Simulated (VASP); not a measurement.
Method: PBE GGA, VASP's PBE PAW potentials (set 64) (plane waves; VASP 6.6.1).

The input files of a VASP run:

### INCAR
```
ALGO = Normal
EDIFF = 1E-6
EDIFFG = -0.02
ENCUT = 620
GGA = PE
IBRION = 2
ISIF = 3
ISMEAR = 0
LASPH = .True.
LCHARG = .False.
LREAL = .False.
LWAVE = .False.
NELM = 100
NSW = 40
PREC = Accurate
PSTRESS = 50
SIGMA = 0.05
SYSTEM = C
```

POSCAR:
```
C
1.0
  1.2331917629  -2.1359502921   0.0000000000
  1.2331917629   2.1359502921   0.0000000000
  0.0000000000   0.0000000000   7.9276995389
C
4
direct
  0.0000000000   0.0000000000   0.2500000000
  0.0000000000   0.0000000000   0.7500000000
  0.3333330000   0.6666670000   0.2500000000
  0.6666670000   0.3333330000   0.7500000000
```

KPOINTS:
```
Automatic mesh
0
Gamma
10 10 3
0 0 0
```

POTCAR, in this order: C (PBE.64 set). Program: vasp_std.

Output

File OSZICAR:
```
...
DAV:   8    -0.369249964087E+02   -0.11459E-01   -0.66931E-02   764   0.182E+00    0.135E-01
DAV:   9    -0.369248751927E+02    0.12122E-03   -0.15346E-03   832   0.314E-01    0.769E-02
DAV:  10    -0.369252647359E+02   -0.38954E-03   -0.59234E-04   776   0.205E-01    0.366E-02
DAV:  11    -0.369252647521E+02   -0.16217E-07   -0.79108E-06   932   0.234E-02
   1 F= -.35621923E+02 E0= -.35621923E+02  d E =-.356219E+02
       N       E                     dE             d eps       ncg     rms          rms(c)
DAV:   1    -0.368845549510E+02    0.40710E-01   -0.13898E+00   716   0.119E+01    0.106E+00
DAV:   2    -0.368631964685E+02    0.21358E-01   -0.32321E-02   792   0.143E+00    0.594E-01
DAV:   3    -0.368553224389E+02    0.78740E-02   -0.23031E-02   728   0.107E+00    0.801E-02
DAV:   4    -0.368553249027E+02   -0.24638E-05   -0.36514E-04   796   0.162E-01    0.544E-02
DAV:   5    -0.368553201646E+02    0.47381E-05   -0.31051E-05   776   0.662E-02    0.386E-03
DAV:   6    -0.368553212359E+02   -0.10713E-05   -0.86005E-07   660   0.752E-03    0.212E-03
DAV:   7    -0.368553214508E+02   -0.21483E-06   -0.41743E-07   576   0.577E-03
   2 F= -.35612079E+02 E0= -.35612079E+02  d E =0.984430E-02
       N       E                     dE             d eps       ncg     rms          rms(c)
DAV:   1    -0.369217259345E+02   -0.66405E-01   -0.43560E-01   732   0.658E+00    0.593E-01
DAV:   2    -0.369149113027E+02    0.68146E-02   -0.94906E-03   764   0.787E-01    0.333E-01
DAV:   3    -0.369123399525E+02    0.25714E-02   -0.73898E-03   736   0.603E-01    0.438E-02
DAV:   4    -0.369123397306E+02    0.22189E-06   -0.11915E-04   792   0.909E-02    0.290E-02
DAV:   5    -0.369123327894E+02    0.69412E-05   -0.10344E-05   772   0.384E-02    0.214E-03
DAV:   6    -0.369123326938E+02    0.95584E-07   -0.20757E-07   588   0.377E-03
   3 F= -.35635301E+02 E0= -.35635301E+02  d E =-.133783E-01
       N       E                     dE             d eps       ncg     rms          rms(c)
DAV:   1    -0.369735316905E+02   -0.61199E-01   -0.21365E+00   680   0.121E+01    0.982E-01
DAV:   2    -0.369304596683E+02    0.43072E-01   -0.53902E-02   680   0.181E+00    0.525E-01
DAV:   3    -0.369122380250E+02    0.18222E-01   -0.56100E-02   740   0.164E+00    0.149E-01
DAV:   4    -0.369123056761E+02   -0.67651E-04   -0.11399E-03   764   0.276E-01    0.126E-01
DAV:   5    -0.369122603375E+02    0.45339E-04   -0.23525E-04   720   0.160E-01    0.151E-02
DAV:   6    -0.369122786328E+02   -0.18295E-04   -0.27804E-05   856   0.452E-02    0.256E-02
DAV:   7    -0.369122800098E+02   -0.13770E-05   -0.24715E-05   744   0.373E-02    0.938E-03
DAV:   8    -0.369122793012E+02    0.70858E-06   -0.42359E-07   572   0.674E-03
   4 F= -.35660070E+02 E0= -.35660070E+02  d E =-.247692E-01
       N       E                     dE             d eps       ncg     rms          rms(c)
DAV:   1    -0.374768872796E+02   -0.56461E+00   -0.20741E+01   680   0.386E+01    0.311E+00
DAV:   2    -0.370693370932E+02    0.40755E+00   -0.52848E-01   680   0.566E+00    0.163E+00
DAV:   3    -0.369048052539E+02    0.16453E+00   -0.48943E-01   744   0.490E+00    0.431E-01
DAV:   4    -0.369054909959E+02   -0.68574E-03   -0.13437E-02   760   0.883E-01    0.182E-01
DAV:   5    -0.369052403485E+02    0.25065E-03   -0.11615E-03   796   0.311E-01    0.205E-02
DAV:   6    -0.369052564719E+02   -0.16123E-04   -0.47814E-05   840   0.524E-02    0.129E-02
DAV:   7    -0.369052796151E+02   -0.23143E-04   -0.27058E-05   744   0.486E-02    0.306E-03
DAV:   8    -0.369052793740E+02    0.24115E-06   -0.60882E-07   592   0.661E-03
   5 F= -.35727638E+02 E0= -.35727638E+02  d E =-.923367E-01
       N       E                     dE             d eps       ncg     rms          rms(c)
DAV:   1    -0.392654146027E+02   -0.23601E+01   -0.99673E+01   672   0.883E+01    0.692E+00
DAV:   2    -0.374972860266E+02    0.17681E+01   -0.25572E+00   716   0.128E+01    0.359E+00
DAV:   3    -0.368050887894E+02    0.69220E+00   -0.21595E+00   772   0.103E+01    0.866E-01
DAV:   4    -0.368083280665E+02   -0.32393E-02   -0.80208E-02   756   0.190E+00    0.228E-01
DAV:   5    -0.368070528558E+02    0.12752E-02   -0.34332E-03   820   0.484E-01    0.221E-02
DAV:   6    -0.368070732133E+02   -0.20358E-04   -0.14024E-04   824   0.932E-02    0.186E-02
DAV:   7    -0.368070921319E+02   -0.18919E-04   -0.34218E-05   796   0.496E-02    0.107E-02
DAV:   8    -0.368070901349E+02    0.19970E-05   -0.73760E-06   776   0.217E-02    0.159E-03
DAV:   9    -0.368070904316E+02   -0.29673E-06   -0.19192E-07   496   0.384E-03
   6 F= -.35779033E+02 E0= -.35779033E+02  d E =-.143732E+00
       N       E                     dE             d eps       ncg     rms          rms(c)
DAV:   1    -0.371379001159E+02   -0.33081E+00   -0.10078E+01   680   0.258E+01    0.208E+00
DAV:   2    -0.369406083003E+02    0.19729E+00   -0.24879E-01   696   0.395E+00    0.114E+00
DAV:   3    -0.368571509408E+02    0.83457E-01   -0.27718E-01   776   0.360E+00    0.309E-01
DAV:   4    -0.368573319948E+02   -0.18105E-03   -0.51405E-03   756   0.562E-01    0.284E-01
DAV:   5    -0.368568957787E+02    0.43622E-03   -0.62650E-04   784   0.225E-01    0.103E-01
DAV:   6    -0.368568549458E+02    0.40833E-04   -0.84418E-04   760   0.234E-01    0.713E-02
DAV:   7    -0.368568719476E+02   -0.17002E-04   -0.31855E-05   844   0.529E-02    0.516E-02
DAV:   8    -0.368568477199E+02    0.24228E-04   -0.47860E-05   740   0.540E-02    0.873E-03
DAV:   9    -0.368568484402E+02   -0.72025E-06   -0.22837E-06   712   0.131E-02
   7 F= -.35783683E+02 E0= -.35783683E+02  d E =-.148382E+00
       N       E                     dE             d eps       ncg     rms          rms(c)
DAV:   1    -0.368690487236E+02   -0.12201E-01   -0.92455E-01   688   0.798E+00    0.644E-01
DAV:   2    -0.368513639835E+02    0.17685E-01   -0.23036E-02   708   0.118E+00    0.344E-01
DAV:   3    -0.368441836717E+02    0.71803E-02   -0.22727E-02   772   0.105E+00    0.867E-02
DAV:   4    -0.368441951384E+02   -0.11467E-04   -0.40123E-04   764   0.164E-01    0.728E-02
DAV:   5    -0.368441666241E+02    0.28514E-04   -0.81456E-05   812   0.853E-02    0.837E-03
DAV:   6    -0.368441699535E+02   -0.33294E-05   -0.82067E-06   820   0.236E-02    0.112E-02
DAV:   7    -0.368441723810E+02   -0.24275E-05   -0.24185E-06   784   0.131E-02    0.221E-03
DAV:   8    -0.368441720950E+02    0.28600E-06   -0.66562E-08   432   0.238E-03
   8 F= -.35784861E+02 E0= -.35784861E+02  d E =-.149560E+00
       N       E                     dE             d eps       ncg     rms          rms(c)
DAV:   1    -0.368549806337E+02   -0.10808E-01   -0.23139E-01   724   0.518E+00    0.425E-01
DAV:   2    -0.368531505687E+02    0.18301E-02   -0.32422E-03   828   0.512E-01    0.257E-01
DAV:   3    -0.368522687807E+02    0.88179E-03   -0.17386E-03   708   0.313E-01    0.381E-02
DAV:   4    -0.368522592346E+02    0.95461E-05   -0.31064E-05   832   0.461E-02    0.234E-02
DAV:   5    -0.368522514223E+02    0.78124E-05   -0.10177E-05   796   0.258E-02    0.334E-03
DAV:   6    -0.368522513081E+02    0.11419E-06   -0.23218E-07   512   0.412E-03
   9 F= -.35771175E+02 E0= -.35771175E+02  d E =0.136860E-01
       N       E                     dE             d eps       ncg     rms          rms(c)
DAV:   1    -0.368493147102E+02    0.29367E-02   -0.17680E-01   728   0.457E+00    0.370E-01
DAV:   2    -0.368479562037E+02    0.13585E-02   -0.25811E-03   816   0.450E-01    0.224E-01
DAV:   3    -0.368473248068E+02    0.63140E-03   -0.12921E-03   728   0.272E-01    0.335E-02
DAV:   4    -0.368473175408E+02    0.72660E-05   -0.23077E-05   820   0.400E-02    0.206E-02
DAV:   5    -0.368473153714E+02    0.21693E-05   -0.78995E-06   808   0.228E-02    0.259E-03
DAV:   6    -0.368473154868E+02   -0.11539E-06   -0.16744E-07   480   0.341E-03
  10 F= -.35785174E+02 E0= -.35785174E+02  d E =-.313142E-03
```

File OUTCAR:
```
------------------------ aborting loop because EDIFF is reached ----------------------------------------
  FORCE on cell =-STRESS in cart. coord.  units (eV):
  Direction    XX          YY          ZZ          XY          YZ          ZX
  --------------------------------------------------------------------------------------
  Total        1.0633293      1.0633287      1.0495170     -0.0000000     -0.0000000      0.0000000
  in kB       50.0559148     50.0558830     49.4057018     -0.0000000     -0.0000000      0.0000000
  external PRESSURE =      -0.1608335 kB  Pullay stress =      50.0000000 kB
  volume of cell :       34.03
      direct lattice vectors                 reciprocal lattice vectors
     1.227886394 -2.126760944  0.000000000     0.407203796 -0.235099296  0.000000000
     1.227886394  2.126760944 -0.000000000     0.407203796  0.235099296  0.000000000
    -0.000000000  0.000000000  6.516525711    -0.000000000  0.000000000  0.153456005
 POSITION                                       TOTAL-FORCE (eV/Angst)
 -----------------------------------------------------------------------------------
      1.22789      2.12676      1.62913         0.000000     -0.000000      0.000000
     -0.00000      0.00000      4.88739        -0.000000      0.000000      0.000000
      1.22789      0.70892      1.62913        -0.000000      0.000000      0.000000
      1.22789     -0.70892      4.88739         0.000000     -0.000000     -0.000000
 -----------------------------------------------------------------------------------
    total drift:                                0.000000     -0.000000      0.000000
  FREE ENERGIE OF THE ION-ELECTRON SYSTEM (eV)
  ---------------------------------------------------
  free  energy   TOTEN  =       -36.8473154868 eV

  energy  without entropy=      -36.8473154868  energy(sigma->0) =      -36.84731549
  enthalpy is  TOTEN    =       -35.7851739476 eV   P V=        1.0621415392

 reached required accuracy - stopping structural energy minimisation
```
(Selected blocks of OUTCAR.)

### CONTCAR
```
C
   1.00000000000000
     1.2278863936296704   -2.1267609442449151    0.0000000000000000
     1.2278863936296704    2.1267609442449151   -0.0000000000000000
    -0.0000000000000000    0.0000000000000000    6.5165257106195753
  C
     4
Direct
     0.0000000000000000    1.0000000000000000    0.2500000000000000
     0.0000000000000000    0.0000000000000000    0.7500000000000000
     0.3333330000000032    0.6666669999999968    0.2500000000000000
     0.6666669999999968    0.3333330000000032    0.7500000000000000
```

OUTCAR:
```
 val. band max:        4.5496900428   @ k =   0.3000   0.3000   0.0000

 cond. band min:       5.6686839682   @ k =   0.3000   0.3000   0.0000


 Fermi energy:         4.7942383020

 k-point     1 :       0.0000    0.0000    0.0000
  band No.  band energies     occupation
      1     -14.7682      2.00000
      2     -14.3952      2.00000
      3      -3.7116      2.00000
      4      -1.4445      2.00000
      5       1.9957      2.00000
      6       1.9958      2.00000
      7       2.0203      2.00000
      8       2.0204      2.00000
      9       9.5113      0.00000
     10      13.4004      0.00000
     11      13.4004      0.00000
     12      13.4666      0.00000

 k-point     2 :       0.1000    0.0000    0.0000
  band No.  band energies     occupation
      1     -14.5277      2.00000
      2     -14.1599      2.00000
      3      -3.4189      2.00000
      4      -1.1731      2.00000
      5       1.0592      2.00000
      6       1.1101      2.00000
      7       1.5078      2.00000
      8       1.5488      2.00000
      9       9.7971      0.00000
     10      13.4553      0.00000
     11      13.5780      0.00000
     12      14.3987      0.00000

 k-point     3 :       0.2000    0.0000    0.0000
  band No.  band energies     occupation
      1     -13.8098      2.00000
      2     -13.4576      2.00000
      3      -2.5498      2.00000
      4      -1.1600      2.00000
      5      -1.0600      2.00000
      6      -0.3735      2.00000
      7       0.4716      2.00000
      8       0.5290      2.00000
      9      10.6563      0.00000
     10      13.2401      0.00000
     11      13.3903      0.00000
     12      13.5191      0.00000

 k-point     4 :       0.3000   -0.0000    0.0000
  band No.  band energies     occupation
      1     -12.6281      2.00000
      2     -12.3012      2.00000
      3      -3.8202      2.00000
      4      -3.6676      2.00000
      5      -1.1407      2.00000
      6      -0.5321      2.00000
...
```

Energy and stress use the plane-wave basis of the starting cell. Without a dispersion term in the relaxation, distances and binding between the weakly bound layers, chains or molecules are unreliable, and so is what depends on them.

The compound is C in the graphite structure. The gap between the printed band edges is an artefact of the k-mesh: graphite is a semimetal whose bands meet near K (1/3, 1/3), which the 10 × 10 × 3 mesh misses. This run relaxes it under an external pressure of 5 GPa. Symmetry was kept, so distortions that lower it aren't found.
